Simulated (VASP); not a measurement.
# A VASP 6.6.1 single-point calculation on RbPbCl3

INCAR

```
NBANDS = 24
LCHARG = .FALSE.
PREC = Accurate
SIGMA = 0.02
LASPH = .TRUE.
ISIF = 2
ISMEAR = -1
LWAVE = .FALSE.
NSW = 0
ENCUT = 520
IBRION = -1
NELM = 120
GGA = PE
LREAL = .FALSE.
EDIFF = 1E-7
```

KPOINTS

```
KPOINTS created by Atomic Simulation Environment
0
Gamma
4 4 4
0 0 0
```

POSCAR

```
Rb Pb Cl
 1.0000000000000000
     5.6013834617000002    0.0000000000000000    0.0000000000000000
     0.0000000000000000    5.6013834617000002    0.0000000000000000
     0.0000000000000000    0.0000000000000000    5.6013834617000002
 Rb  Pb  Cl
   1   1   3
Cartesian
  0.0000000000000000  0.0000000000000000  0.0000000000000000
  2.8006917308500001  2.8006917308500001  2.8006917308500001
  2.8006917308500001  2.8006917308500001  0.0000000000000000
  2.8006917308500001  0.0000000000000000  2.8006917308500001
  0.0000000000000000  2.8006917308500001  2.8006917308500001
```

The recommended PBE PAW datasets give the neutral cell 44 valence electrons.

Command

```
mpirun -np 1 vasp_std
```

Problem. Predict the outcome of this run.

Solution. It converged. Results: gap between bands v and c on the k mesh 1.96 eV; least direct gap on the k mesh 1.96 eV; pressure 1.5 GPa. Band v is the last that the valence electrons fill when counted band by band, and c is the next.

OSZICAR

```
N       E                     dE             d eps       ncg     rms          rms(c)
DAV:   1     0.427960445343E+03    0.42796E+03   -0.19910E+04   480   0.168E+03
DAV:   2     0.269323206925E+02   -0.40103E+03   -0.39836E+03   624   0.380E+02
DAV:   3    -0.162484762908E+02   -0.43181E+02   -0.42987E+02   560   0.135E+02
DAV:   4    -0.181613132599E+02   -0.19128E+01   -0.19116E+01   816   0.362E+01
DAV:   5    -0.181912232055E+02   -0.29910E-01   -0.29908E-01   632   0.299E+00    0.548E+00
DAV:   6    -0.173285065251E+02    0.86272E+00   -0.21441E+00   672   0.151E+01    0.364E+00
DAV:   7    -0.172866052099E+02    0.41901E-01   -0.80475E-01   696   0.538E+00    0.197E+00
DAV:   8    -0.172972060825E+02   -0.10601E-01   -0.10976E-01   752   0.307E+00    0.324E-01
DAV:   9    -0.172939836748E+02    0.32224E-02   -0.33318E-02   712   0.141E+00    0.140E-01
DAV:  10    -0.172945659638E+02   -0.58229E-03   -0.36899E-03   688   0.447E-01    0.390E-02
DAV:  11    -0.172945633765E+02    0.25873E-05   -0.45484E-04   704   0.126E-01    0.162E-02
DAV:  12    -0.172945622896E+02    0.10869E-05   -0.44738E-05   672   0.925E-02    0.678E-03
DAV:  13    -0.172945620021E+02    0.28751E-06   -0.43265E-06   680   0.144E-02    0.303E-03
DAV:  14    -0.172945622093E+02   -0.20720E-06   -0.73697E-07   616   0.114E-02    0.651E-04
DAV:  15    -0.172945622410E+02   -0.31729E-07   -0.52723E-08   400   0.352E-03
   1 F= -.17294562E+02 E0= -.17294562E+02  d E =-.239339E-10
```

Standard output (part)

```
POSCAR found type information on POSCAR RbPbCl
 POSCAR found :  3 types and       5 ions
 LDA part: xc-table for (Slater+PW92), standard interpolation
 POSCAR, INCAR and KPOINTS ok, starting setup
 WAVECAR not read
 entering main loop
```

On sound settings PBE gives a gap of 1.96 eV on its mesh and a pressure of 1.5 GPa for the intended cell.

Run time: the VASP run behind this (5 atoms in its input) took 49 s of wall time on one MPI rank of Intel Xeon Platinum 8488C. The host was shared, so the time is rough.
